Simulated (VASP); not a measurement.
# Li3In (Fm-3m) in VASP: a series of runs

Li3In is run at these levels: PBEsol; tasks: single point, relaxation of cell and atoms.

All numbers are computed with VASP 6.6.1; they aren't measurements. Logs are shortened: lines on timing, memory, paths and dates and some standing lists are left out, and cuts for length are marked.

## (1) The cell of the first run

It takes space group Fm-3m (No. 225, cubic). Conventional cell: a = 5.815 Å, b = 5.815 Å, c = 5.815 Å, α = 90.00°, β = 90.00°, γ = 90.00°. In (site symmetry m-3m) has 14 Li at 2.52 to 2.91 Å within 3.3 Å. Li (site symmetry m-3m) has 8 Li at 2.52 Å and 6 In at 2.91 Å within 3.3 Å. Within 3.3 Å of Li (site symmetry -43m) lie 4 In at 2.52 Å and 10 Li at 2.52 to 2.91 Å.

## (2) Single point, PBEsol

File INCAR:

```
SYSTEM = Li3In
PREC = Accurate
ENCUT = 750
EDIFF = 1E-6
ISMEAR = 1
SIGMA = 0.1
LREAL = .False.
LASPH = .True.
NELM = 120
ALGO = Normal
ISIF = 2
LWAVE = .False.
LCHARG = .True.
GGA = PS
LELF = .True.
LVHAR = .True.
NBANDS = 19
GGA_COMPAT = .False.
```

File KPOINTS:

```
Automatic mesh
0
Gamma
  6 6 6
  0 0 0
```

File POSCAR:

```
Li3In
1.0
    0.0000000000      2.9074338862      2.9074338862
    2.9074338862      0.0000000000      2.9074338862
    2.9074338862      2.9074338862      0.0000000000
In Li
1 3
Direct
    0.0000000000      0.0000000000      0.0000000000
    0.5000000000      0.5000000000      0.5000000000
    0.2500000000      0.2500000000      0.2500000000
    0.7500000000      0.7500000000      0.7500000000
```

Potentials or basis: VASP PAW PBE potentials, release 64 (In_d, Li_sv).

Started as:

```sh
cat potpaw_PBE.64/In_d/POTCAR potpaw_PBE.64/Li_sv/POTCAR > POTCAR
mpirun -np 1 vasp_std > vasp.out
```

OUTCAR:

```text
SYSTEM = Li3In
   PREC = Accurate
   ENCUT = 750
   EDIFF = 1E-6
   ISMEAR = 1
   LREAL = .False.
   LASPH = .True.
   NELM = 120
   ISIF = 2
   GGA = PS

 ion  position               nearest neighbor table
   1  0.000  0.000  0.000-   4 2.52   4 2.52   4 2.52   3 2.52   4 2.52   3 2.52   3 2.52   3 2.52
                             2 2.91   2 2.91   2 2.91   2 2.91   2 2.91   2 2.91
   2  0.500  0.500  0.500-   3 2.52   3 2.52   3 2.52   3 2.52   4 2.52   4 2.52   4 2.52   4 2.52
                             1 2.91   1 2.91   1 2.91   1 2.91   1 2.91   1 2.91
   3  0.250  0.250  0.250-   1 2.52   1 2.52   1 2.52   1 2.52   2 2.52   2 2.52   2 2.52   2 2.52

   4  0.750  0.750  0.750-   2 2.52   2 2.52   2 2.52   1 2.52   2 2.52   1 2.52   1 2.52   1 2.52

  LATTYP: Found a face centered cubic cell.
 ALAT       =     5.8148677724

  Lattice vectors:

 A1 = (   0.0000000000,   2.9074338862,   2.9074338862)
 A2 = (   2.9074338862,   0.0000000000,   2.9074338862)
 A3 = (   2.9074338862,   2.9074338862,   0.0000000000)

Analysis of symmetry for initial positions (statically):
=====================================================================
 Subroutine PRICEL returns:
 Original cell was already a primitive cell.

 Routine SETGRP: Setting up the symmetry group for a
 face centered cubic supercell.

 Subroutine GETGRP returns: Found 48 space group operations
 (whereof 48 operations were pure point group operations)
 out of a pool of 48 trial point group operations.

The static configuration has the point symmetry O_h .

Analysis of symmetry for dynamics (positions and initial velocities):
=====================================================================
 Subroutine PRICEL returns:
 Original cell was already a primitive cell.

 Routine SETGRP: Setting up the symmetry group for a
 face centered cubic supercell.

 Subroutine GETGRP returns: Found 48 space group operations
 (whereof 48 operations were pure point group operations)
 out of a pool of 48 trial point group operations.

The dynamic configuration has the point symmetry O_h .

 Subroutine INISYM returns: Found 48 space group operations
 (whereof 48 operations are pure point group operations),
 and found     1 'primitive' translations

----------------------------------------------------------------------------------------

                                     Primitive cell

  volume of cell :      49.1541

  direct lattice vectors                    reciprocal lattice vectors
[... 84 lines left out ...]
   EDIFFG = 0.1E-04   stopping-criterion for IOM
   NSW    =      0    number of steps for IOM
   IBRION =     -1    ionic relax: 0-MD 1-quasi-New 2-CG
   NFREE  =      0    steps in history (QN), initial steepest desc. (CG)
   ISIF   =      2    stress and relaxation
   ISYM   =      2    0-nonsym 1-usesym 2-fastsym
   POTIM  = 0.5000    time-step for ionic-motion
   TEBEG  =    0.0;   TEEND  =   0.0 temperature during run
   PSTRESS=    0.0 pullay stress
   NELECT =      22.0000    total number of electrons
   NUPDOWN=      -1.0000    fix difference up-down
   EMIN   =  10.00;   EMAX   =-10.00  energy-range for DOS
   EFERMI =   0.00;   METHOD = LEGACY
   ISMEAR =     1;   SIGMA  =   0.10  broadening in eV -4-tet -1-fermi 0-gaus
   EFERMI_NEDOS =   21; number of points for ismear=-14 and -15
   IALGO  =     38    algorithm
   IMIX   =      4    mixing-type and parameters
     AMIX     =   0.40;   BMIX     =  1.00
     AMIX_MAG =   1.60;   BMIX_MAG =  1.00
  volume/ion in A,a.u.               =      12.29        82.93
  Fermi-wavevector in a.u.,A,eV,Ry     =   1.252264  2.366436 21.336180  1.568165
  Thomas-Fermi vector in A             =   2.386172
   LORBIT       =      0    0 simple, 1 ext, 2 COOP (PROOUT), +10 PAW based schemes
   GGA     = PS    functional components
   LHFCALC =     F    Hartree Fock is set to
   AEXX    =    0.0000 exact exchange contribution
   IVDW    =     0    specifies the selected vdW correction
   LEPSILON=     F    determine dielectric tensor
   LRPA    =     F    only Hartree local field effects (RPA)
 non-spin polarized calculation
 Methfessel and Paxton  Order N= 1 SIGMA  =   0.10
  energy-cutoff  :      750.00
  volume of cell :       49.15
 maximum number of plane-waves:      2302
 NGX is ok and might be reduce to    40
   NGX = 19   NGY = 19   NGZ = 19

 number of electron      21.9999994 magnetization

 Free energy of the ion-electron system (eV)
  ---------------------------------------------------
  ext. energy  EPLUGINS =         0.00000000
  ---------------------------------------------------
  free energy    TOTEN  =        -8.88108396 eV

  energy without entropy =       -8.87798098  energy(sigma->0) =       -8.88004963

 E-fermi :   6.0602     XC(G=0): -10.1590

 val. band max:        6.0508578125   @ k =   0.5000   0.3333   0.1667
 cond. band min:       6.2165695367   @ k =   0.5000   0.1667   0.0000
 fundamental gap:      0.1657117242
 Fermi energy:         6.0602060464

 k-point     1 :       0.0000    0.0000    0.0000
  band No.  band energies     occupation
      1     -38.9347      2.00000
      2     -38.7331      2.00000
      3     -38.7239      2.00000
      4      -8.2686      2.00000
      5      -8.2686      2.00000
      6      -8.2686      2.00000
[... 329 lines left out ...]
      6      -8.1908      2.00000
[... 11 lines left out ...]
     18      17.9657      0.00000
     19      18.8701      0.00000

------------------------ aborting loop because EDIFF is reached ----------------------------------------

  FORCE on cell =-STRESS in cart. coord.  units (eV):
  Direction    XX          YY          ZZ          XY          YZ          ZX
  --------------------------------------------------------------------------------------
  -------------------------------------------------------------------------------------
  Total        6.1091330      6.1091330      6.1091330      0.0000000     -0.0000000      0.0000000
  in kB      199.1272158    199.1272158    199.1272158      0.0000000     -0.0000000      0.0000000
  external PRESSURE =     199.1272158 kB  Pullay stress =       0.0000000 kB

 VOLUME and BASIS-vectors are now :
 -----------------------------------------------------------------------------
  energy-cutoff  :      750.00
  volume of cell :       49.15
      direct lattice vectors                 reciprocal lattice vectors
     0.000000000  2.907433886  2.907433886    -0.171972956  0.171972956  0.171972956
     2.907433886  0.000000000  2.907433886     0.171972956 -0.171972956  0.171972956
     2.907433886  2.907433886  0.000000000     0.171972956  0.171972956 -0.171972956

 POSITION                                       TOTAL-FORCE (eV/Angst)
 -----------------------------------------------------------------------------------
      0.00000      0.00000      0.00000         0.000000      0.000000      0.000000
      2.90743      2.90743      2.90743         0.000000      0.000000      0.000000
      1.45372      1.45372      1.45372        -0.000000     -0.000000     -0.000000
      4.36115      4.36115      4.36115         0.000000     -0.000000      0.000000
 -----------------------------------------------------------------------------------
    total drift:                               -0.000000      0.000000      0.000000

  FREE ENERGIE OF THE ION-ELECTRON SYSTEM (eV)
  ---------------------------------------------------
  free  energy   TOTEN  =        -8.8810839582 eV

  energy  without entropy=       -8.8779809823  energy(sigma->0) =       -8.88004963
```

Wall time 17 s (1 thread of Intel Xeon 6975P-C (Granite Rapids), shared host); peak memory 0.23 GiB.

Results:

```yaml
Free_energy: -8.8811 eV
Pressure: 19.9 GPa
Band_gap_on_the_k_mesh: zero (bands 11 and 12 overlap by 4.64 eV)
```

Caveat: the cell stands under pressure; the PAW data sets were made with another functional, which shifts forces and pressure a little; spin-orbit coupling is left out, which moves the levels of the heavy elements.

[end of part 1 of 2]
